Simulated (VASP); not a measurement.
# A VASP study of CdCu (PBE + D3(BJ)): structure first, properties next, part 2 of 4

What structure does CdCu take at this level, and what are its properties? The cell is invented: it takes the structure of a Materials Project entry for CdAg (space group 166 there), with some of its atoms replaced by other elements, volume scaled by an estimate. It may not be a known or stable phase.

VASP 6.6.1, plane waves and PAW; the level of theory is named at each step.

Still holding for the runs below: This run has no spin polarisation. Its electron count is odd, so without a moment it is a metal by construction. The k-mesh is coarse for a metal.

So far. Step 2 (Relaxing cell and atoms (PBE + D3(BJ))): It ends with forces that vanish by symmetry and a pressure of 0.05 GPa. The relaxed cell has a = 2.871, c = 13.224 Å (conventional setting).

## (3) Second relaxation

Level of this step: PBE with D3(BJ); plane waves and PAW (Cd, Cu); invented cell (VASP).

The basis stayed that of the start cell while the cell moved. A rerun from the cell reached resets it; the error of the finite cutoff stays.

INCAR reads:

```
SYSTEM = CdCu
PREC = Accurate
ENCUT = 400
EDIFF = 1E-06
NELM = 100
ISMEAR = 0
SIGMA = 0.05
LREAL = .FALSE.
ALGO = Normal
GGA = PE
IVDW = 12
LORBIT = 11
LWAVE = .FALSE.
LCHARG = .FALSE.
IBRION = 2
NSW = 60
ISIF = 3
EDIFFG = -0.01
```

POSCAR reads:

```
CdCu
1.0
    1.4354998052      0.8287866159      4.4081042076
   -1.4354998052      0.8287866159      4.4081042076
    0.0000000000     -1.6575732318      4.4081042076
Cd Cu
1 1
Direct
    0.5000000000      0.5000000000      0.5000000000
    0.0000000000      0.0000000000      0.0000000000
```

KPOINTS reads:

```
Automatic mesh
0
Gamma
9 9 9
0 0 0
```

The projector-augmented-wave data sets are Cd and Cu (PBE family, release 64).

Run with:

```bash
$ mpirun -np 1 vasp_std
```

The program printed:

```text
[... set-up lines as in an earlier step ...]
 entering main loop
       N       E                     dE             d eps       ncg     rms          rms(c)
DAV:   1     0.133984304371E+03    0.13398E+03   -0.10314E+04  2662   0.175E+03
DAV:   2    -0.110564548757E+01   -0.13509E+03   -0.13073E+03  2578   0.340E+02
DAV:   3    -0.489799297532E+01   -0.37923E+01   -0.37817E+01  3208   0.740E+01
DAV:   4    -0.492271611772E+01   -0.24723E-01   -0.24720E-01  2922   0.531E+00
DAV:   5    -0.492311802007E+01   -0.40190E-03   -0.40190E-03  3692   0.702E-01    0.949E+00
DAV:   6    -0.481101584368E+01    0.11210E+00   -0.12398E+01  2564   0.763E+01    0.534E+00
DAV:   7    -0.418539989295E+01    0.62562E+00   -0.30938E+00  2921   0.482E+01    0.379E+00
DAV:   8    -0.418574321704E+01   -0.34332E-03   -0.11530E-01  3770   0.415E+00    0.180E+00
DAV:   9    -0.417620790153E+01    0.95353E-02   -0.10211E-01  3020   0.721E+00    0.306E-01
DAV:  10    -0.417476544939E+01    0.14425E-02   -0.15192E-02  3005   0.287E+00    0.957E-02
DAV:  11    -0.417461630137E+01    0.14915E-03   -0.13075E-03  3247   0.817E-01    0.443E-02
DAV:  12    -0.417461322535E+01    0.30760E-05   -0.24083E-05  3813   0.731E-02    0.249E-02
DAV:  13    -0.417460969423E+01    0.35311E-05   -0.13984E-05  3182   0.799E-02    0.474E-03
DAV:  14    -0.417460953812E+01    0.15611E-06   -0.82120E-07  1534   0.203E-02
   1 F= -.52078477E+01 E0= -.52076730E+01  d E =-.520785E+01
 curvature:   0.00 expect dE= 0.000E+00 dE for cont linesearch  0.000E+00
 trial: gam= 0.00000 g(F)=  0.153E-58 g(S)=  0.371E-04 ort = 0.000E+00 (trialstep = 0.100E+01)
 search vector abs. value=  0.371E-04
 bond charge predicted
       N       E                     dE             d eps       ncg     rms          rms(c)
DAV:   1    -0.417412044604E+01    0.48925E-03   -0.88049E-03  2634   0.146E+00    0.137E-01
DAV:   2    -0.417391496261E+01    0.20548E-03   -0.22629E-03  2711   0.102E+00    0.691E-02
DAV:   3    -0.417381472442E+01    0.10024E-03   -0.74735E-04  2991   0.633E-01    0.536E-02
DAV:   4    -0.417378960798E+01    0.25116E-04   -0.44300E-05  3474   0.137E-01    0.231E-02
DAV:   5    -0.417378413327E+01    0.54747E-05   -0.86081E-06  3898   0.495E-02    0.399E-03
DAV:   6    -0.417378423430E+01   -0.10103E-06   -0.41118E-07  1450   0.104E-02
   2 F= -.52078578E+01 E0= -.52076970E+01  d E =-.101012E-04
[...]
3 F= -.52078582E+01 E0= -.52076933E+01  d E =-.104123E-04
 curvature:   3.30 expect dE= 0.676E-04 dE for cont linesearch  0.532E-06
 trial: gam= 0.48667 g(F)=  0.372E-59 g(S)=  0.205E-04 ort = 0.244E-05 (trialstep = 0.943E+00)
 search vector abs. value=  0.316E-04
 bond charge predicted
       N       E                     dE             d eps       ncg     rms          rms(c)
DAV:   1    -0.417492745427E+01   -0.90164E-03   -0.64340E-03  2648   0.127E+00    0.113E-01
DAV:   2    -0.417479438451E+01    0.13307E-03   -0.18107E-03  2767   0.942E-01    0.672E-02
DAV:   3    -0.417470723524E+01    0.87149E-04   -0.60077E-04  2816   0.562E-01    0.419E-02
DAV:   4    -0.417468689006E+01    0.20345E-04   -0.24397E-05  3798   0.104E-01    0.176E-02
DAV:   5    -0.417468209602E+01    0.47940E-05   -0.53243E-06  3513   0.446E-02    0.332E-03
DAV:   6    -0.417468201202E+01    0.84003E-07   -0.34202E-07  1345   0.957E-03
   4 F= -.52078709E+01 E0= -.52077176E+01  d E =-.127233E-04
 trial-energy change:   -0.000013  1 .order   -0.000013   -0.000020   -0.000006
 step:   1.3373(harm=  1.3373)  dis= 0.00000  next Energy=    -5.207873 (dE=-0.145E-04)
 reached required accuracy - stopping structural energy minimisation
```

The job ended after 99 s (1 MPI rank of Intel Xeon Platinum 8488C (Sapphire Rapids), shared host; peak memory 0.2 GiB).

Parts of OUTCAR (step 3):

```text
  LATTYP: Found a trigonal (rhomboedric) cell.
 ALAT       =     4.7094510986
 COS(alpha) =     0.8141784854

The static configuration has the point symmetry D_3d.

 Found     85 irreducible k-points:

   ENCUT  =  400.0 eV  29.40 Ry    5.42 a.u.   7.68  7.68  7.68*2*pi/ulx,y,z

   NELECT =      23.0000    total number of electrons

 Edisp (eV)   -1.03383

 E-fermi :   5.2066

 k-point     1 :       0.0000    0.0000    0.0000
  band No.  band energies     occupation
    ...
      8       2.3242      2.00000
      9       2.3242      2.00000
     10       2.6818      2.00000
     11       2.6818      2.00000
     12       3.5329      2.00000
     13       7.0586      0.00000
     14      20.2230      0.00000
     15      20.8540      0.00000

 k-point     2 :       0.1111    0.0000    0.0000
  band No.  band energies     occupation
    ...
      8       2.2391      2.00000
      9       2.3465      2.00000
     10       2.4016      2.00000
     11       2.6537      2.00000
     12       4.2332      2.00000
     13       7.3145      0.00000
     14      17.6189      0.00000
     15      19.8150      0.00000

 Edisp (eV)   -1.03319

  Total       0.01117     0.01117     0.01310    -0.00000     0.00000     0.00000
  in kB       0.56881     0.56881     0.66690    -0.00000     0.00000     0.00000
  external pressure =        0.60 kB  Pullay stress =        0.00 kB

  energy-cutoff  :      400.00
  volume of cell :       31.47
      direct lattice vectors                 reciprocal lattice vectors
     1.436314695  0.829257093  4.403376021     0.348113127  0.200983106  0.075699493
    -1.436314695  0.829257093  4.403376021    -0.348113127  0.200983106  0.075699493
     0.000000000 -1.658514186  4.403376021     0.000000000 -0.401966213  0.075699493

 POSITION                                       TOTAL-FORCE (eV/Angst)
 -----------------------------------------------------------------------------------
      0.00000      0.00000      6.60506         0.000000      0.000000      0.000000
      0.00000      0.00000      0.00000        -0.000000     -0.000000      0.000000
 -----------------------------------------------------------------------------------
    total drift:                               -0.000000     -0.000000     -0.000000

  FREE ENERGIE OF THE ION-ELECTRON SYSTEM (eV)
  ---------------------------------------------------
  free  energy   TOTEN  =        -5.2078708767 eV

  energy  without entropy=       -5.2075642560  energy(sigma->0) =       -5.20771757

[... 5 parts as in an earlier step ...]

[... 7 further parts left out ...]
```

CONTCAR:

```
CdCu
   1.00000000000000
     1.4363146945482510    0.8292570931947084    4.4033760212389481
    -1.4363146945482510    0.8292570931947084    4.4033760212389481
     0.0000000000000000   -1.6585141863894168    4.4033760212389481
  Cd              Cu
     1     1
Direct
     0.5000000000000000    0.5000000000000000    0.5000000000000000
     0.0000000000000000    0.0000000000000000    0.0000000000000000
```

Step by step:

```tsv
step	energy less that of the first step (eV)	largest force (eV/Å)	pressure (GPa)	volume (Å³)
1	0.0000	0.0000	-0.05	31.47
2	0.0000	0.0000	0.08	31.44
3	0.0000	0.0000	0.07	31.45
4	0.0000	0.0000	0.06	31.47
```

```tsv
conventional cell, symmetrised	before	after	change
a (Å)	2.871	2.873	+0.1 %
b (Å)	2.871	2.873	+0.1 %
c (Å)	13.224	13.210	-0.1 %
volume (Å³/atom)	15.73	15.73	+0.0 %
```

Final coordinates:

```cif
data_structure
_symmetry_space_group_name_H-M 'P 1'
_symmetry_Int_Tables_number 1
_cell_length_a 4.7054
_cell_length_b 4.7054
_cell_length_c 4.7054
_cell_angle_alpha 35.547
_cell_angle_beta 35.547
_cell_angle_gamma 35.547
_cell_volume 31.47
loop_
_atom_site_label
_atom_site_type_symbol
_atom_site_fract_x
_atom_site_fract_y
_atom_site_fract_z
_atom_site_occupancy
Cd1 Cd 0.50000 0.50000 0.50000 1
Cu2 Cu 0.00000 0.00000 0.00000 1
```

Numbers from this step:

- free energy (TOTEN): -5.208 eV
- energy at zero smearing: -5.208 eV
- Fermi energy: 5.207 eV
- pressure: 0.06015 GPa
- SCF cycles over all ionic steps: 31

It ends with forces that vanish by symmetry and a pressure of 0.06 GPa. The volume moved by under 0.01 %, so the volume is settled.

## (4) Single point with fields (PBE + D3(BJ))

The relaxed cell gets a fresh self-consistent run, on a basis set for its own volume, to fix the density and to check the remaining stress.

INCAR, as its differences from that of step 3:

```diff
@@ -13,6 +13,5 @@
 LWAVE = .FALSE.
-LCHARG = .FALSE.
-IBRION = 2
-NSW = 60
-ISIF = 3
-EDIFFG = -0.01
+LCHARG = .TRUE.
+ISIF = 2
+LELF = .TRUE.
+LVHAR = .TRUE.
```

POSCAR reads:

```
CdCu
1.0
    1.4363146945      0.8292570932      4.4033760212
   -1.4363146945      0.8292570932      4.4033760212
    0.0000000000     -1.6585141864      4.4033760212
Cd Cu
1 1
Direct
    0.5000000000      0.5000000000      0.5000000000
    0.0000000000      0.0000000000      0.0000000000
```

KPOINTS is that of step 3.

Run with:

```bash
$ mpirun -np 1 vasp_std
```

The program printed:

```text
[... set-up lines as in an earlier step ...]
 entering main loop
       N       E                     dE             d eps       ncg     rms          rms(c)
DAV:   1     0.135269482519E+03    0.13527E+03   -0.10371E+04  2662   0.175E+03
DAV:   2    -0.110859752239E+01   -0.13638E+03   -0.13206E+03  2585   0.344E+02
DAV:   3    -0.489621066001E+01   -0.37876E+01   -0.37774E+01  3173   0.744E+01
DAV:   4    -0.492273842968E+01   -0.26528E-01   -0.26524E-01  2963   0.543E+00
DAV:   5    -0.492318786255E+01   -0.44943E-03   -0.44943E-03  3707   0.732E-01    0.949E+00
DAV:   6    -0.481174702319E+01    0.11144E+00   -0.12406E+01  2564   0.764E+01    0.534E+00
DAV:   7    -0.418544391550E+01    0.62630E+00   -0.30937E+00  2907   0.483E+01    0.378E+00
DAV:   8    -0.418593219518E+01   -0.48828E-03   -0.11680E-01  3782   0.417E+00    0.180E+00
DAV:   9    -0.417636047957E+01    0.95717E-02   -0.10276E-01  3013   0.724E+00    0.307E-01
DAV:  10    -0.417490300192E+01    0.14575E-02   -0.15321E-02  3033   0.289E+00    0.961E-02
DAV:  11    -0.417475240118E+01    0.15060E-03   -0.13126E-03  3289   0.819E-01    0.443E-02
DAV:  12    -0.417474938659E+01    0.30146E-05   -0.24260E-05  3749   0.730E-02    0.246E-02
DAV:  13    -0.417474590985E+01    0.34767E-05   -0.14000E-05  3181   0.800E-02    0.451E-03
DAV:  14    -0.417474576652E+01    0.14333E-06   -0.75803E-07  1576   0.194E-02
   1 F= -.52079346E+01 E0= -.52077813E+01  d E =-.306729E-03
```

It took 50 s on 1 MPI rank; peak memory 0.2 GiB.

From OUTCAR (step 4):

```text
  LATTYP: Found a trigonal (rhomboedric) cell.
 ALAT       =     4.7053573310
 COS(alpha) =     0.8136436092

The static configuration has the point symmetry D_3d.

 Found     85 irreducible k-points:

   ENCUT  =  400.0 eV  29.40 Ry    5.42 a.u.   7.67  7.67  7.67*2*pi/ulx,y,z

   NELECT =      23.0000    total number of electrons

 E-fermi :   5.2067

 k-point     1 :       0.0000    0.0000    0.0000
  band No.  band energies     occupation
    ...
      8       2.3247      2.00000
      9       2.3247      2.00000
     10       2.6823      2.00000
     11       2.6823      2.00000
     12       3.5329      2.00000
     13       7.0587      0.00000
     14      20.2230      0.00000
     15      20.8540      0.00000

 k-point     2 :       0.1111    0.0000   -0.0000
  band No.  band energies     occupation
    ...
      8       2.2396      2.00000
      9       2.3469      2.00000
     10       2.4021      2.00000
     11       2.6542      2.00000
     12       4.2333      2.00000
     13       7.3146      0.00000
     14      17.6189      0.00000
     15      19.8151      0.00000

 Edisp (eV)   -1.03319

  Total      -0.01088    -0.01088    -0.01016     0.00000     0.00000     0.00000
  in kB      -0.55389    -0.55389    -0.51714     0.00000     0.00000     0.00000
  external pressure =       -0.54 kB  Pullay stress =        0.00 kB

 POSITION                                       TOTAL-FORCE (eV/Angst)
 -----------------------------------------------------------------------------------
      0.00000      0.00000      6.60506        -0.000000     -0.000000      0.000000
      0.00000      0.00000      0.00000         0.000000      0.000000      0.000000
 -----------------------------------------------------------------------------------
    total drift:                               -0.000000     -0.000000     -0.000000

  FREE ENERGIE OF THE ION-ELECTRON SYSTEM (eV)
  ---------------------------------------------------
  free  energy   TOTEN  =        -5.2079346312 eV

  energy  without entropy=       -5.2076279019  energy(sigma->0) =       -5.20778127

[... 6 parts as in an earlier step ...]

[... 6 further parts left out ...]
```

This step gave:

| Item | Value |
| --- | --- |
| SCF cycles | 14 |
| pressure | -0.05416 GPa |

Valence electrons inside each PAW sphere by angular momentum. Sphere charges, by row:

```tsv
atom	s (e)	p (e)	d (e)	tot (e)
Cd1	0.529	0.426	9.477	10.43
Cu2	0.39	0.292	9.203	9.884
```

Valence density in the ac plane of the conventional cell at fractional y = 0.000, with atoms of Cd and Cu within 0.2 Å of it. It is the smooth field of the valence electrons, not physical close to the nuclei.

Ten steps, logarithmic in the rise over the least value, from '_' (0 e/Å³) to '@' (13 e/Å³), each cell a mean:
```
@@%%##++::..______..--++##%%
----::....________......::--
............::::::..........
__......::--======--::....__
____....::----------::....__
________..............______
________............________
______....::::::::::....____
______....::::::::::....____
............................
++++==--::....__....::--++++
%%%%##**==::......::==**##%%
%%####++--::......::==**##%%
====--::....______....::--==
............................
______....::::::::::....____
______....::::::::::..______
__________..........________
______......::::::....______
____....::--======--::....__
__......::----------::....__
............................
++++==::....______....::==++
@@@@%%++::..____....--**%%@@
```
Columns run along a (2.9 Å), rows up along c (13.2 Å), edges of the conventional cell, whose origin can differ from the input's. Atoms in or near the plane, at fractional coordinates: Cd at (0.00, 0.50), Cu at (0.00, 0.00).

ELF in the ac plane of the conventional cell at fractional y = 0.000, with atoms of Cd and Cu within 0.2 Å of it. It is the smooth field of the valence electrons, not physical close to the nuclei.

Ten even steps from '0' (0.01) to '9' (0.28), each cell a mean:
```
01256678766420
66677788877766
99987778777899
99778999997789
88777899987778
77777777777777
77777767677777
88766666666678
99876666666799
88887777777888
67888788878876
10269877789510
11479778789631
78887888877888
99887666667889
99866666666689
78766666666678
77777777777777
77777788777777
88768999997678
99877899987789
88887777778888
45566788876654
00146678766300
```
Columns run along a (2.9 Å), rows up along c (13.2 Å), edges of the conventional cell, whose origin can differ from the input's. Atoms in or near the plane, at fractional coordinates: Cd at (0.00, 0.50), Cu at (0.00, 0.00).

Electrostatic potential energy in the ac plane of the conventional cell at fractional y = 0.000, with atoms of Cd and Cu within 0.2 Å of it. With pseudopotentials it is smooth inside the atoms' cores, unlike the true potential.

Values in eV, 24 rows by 14 columns, each cell a mean:
```
-33 -33 -31 -23  -9  -1   1   1   1  -2 -13 -26 -32 -33
-13 -11  -8  -3  -1   0   1   1   1   0  -1  -4  -8 -11
  0   0   0  -1  -2  -4  -5  -5  -5  -4  -2  -1   0   0
  0   0  -2  -4  -8 -10 -11 -11 -11 -10  -7  -3  -1   0
  0   0  -1  -3  -6  -9 -10 -11 -10  -9  -6  -3  -1   0
  2   2   1   0  -1  -2  -3  -3  -3  -2  -1   1   1   2
  2   2   2   1   0  -1  -2  -2  -2  -1   0   1   2   2
  2   2   1   0  -2  -7 -12 -14 -12  -6  -1   1   1   2
  2   2   1   0  -1  -5  -9 -10  -8  -4  -1   0   1   2
 -2  -2  -1  -1   0   0   0   0   0   0   0  -1  -1  -2
-12 -12 -11  -9  -5  -2   0   0  -1  -3  -6  -9 -11 -12
-16 -16 -15 -13 -11  -7  -3  -2  -4  -8 -12 -14 -15 -16
-16 -15 -14 -13 -10  -6  -2  -1  -3  -7 -11 -13 -15 -15
-10  -9  -8  -6  -3  -1   0   1   0  -1  -4  -6  -8  -9
  0   0   0   0   0   0  -1  -1  -1   0   0   0   0   0
  2   2   1   0  -2  -7 -12 -14 -12  -6  -1   0   1   2
  2   2   1   0  -1  -5  -9 -10  -8  -4  -1   1   2   2
  2   2   2   1   0   0  -1  -1  -1   0   1   2   2   2
  2   1   1  -1  -2  -4  -5  -6  -5  -4  -2   0   1   1
  0   0  -2  -4  -8 -10 -11 -12 -11 -10  -7  -3  -1   0
  0   0  -1  -3  -6  -9 -10 -11 -10  -9  -6  -3  -1   0
  0   0  -1  -1  -1  -2  -3  -3  -2  -2  -1  -1   0   0
-22 -20 -16  -8  -2   0   1   1   1   0  -3 -10 -17 -21
-34 -34 -33 -27 -13  -2   1   1   0  -3 -17 -30 -33 -34
```
Columns run along a (2.9 Å; values clipped at the 3rd and 97th percentile), rows up along c (13.2 Å), edges of the conventional cell, whose origin can differ from the input's. Atoms in or near the plane, at fractional coordinates: Cd at (0.00, 0.50), Cu at (0.00, 0.00).

In this run the pressure is -0.05 GPa, small enough to go on; single stress components reach 0.06 GPa.

(Continued in part 3 of 4.)

[Lines on the potential files, build, host, timing and source positions are cut from VASP's logs without a mark.]

[Logs are printed without paths, hosts, clocks, repeated set-up lines and the standing remarks that a program may print on its own settings, such as how far it seeks lower states.]

[Hosts, paths, dates, database ids (printed as entryN), source tags and the programs' standing remarks are cut or masked in the printed files.]

[A measured line is paired with the nearest computed mode of its activity, which favours agreement.]

[In band tables of VASP the shares of atoms and orbitals are scaled to a sum of 1 inside the atoms' spheres.]
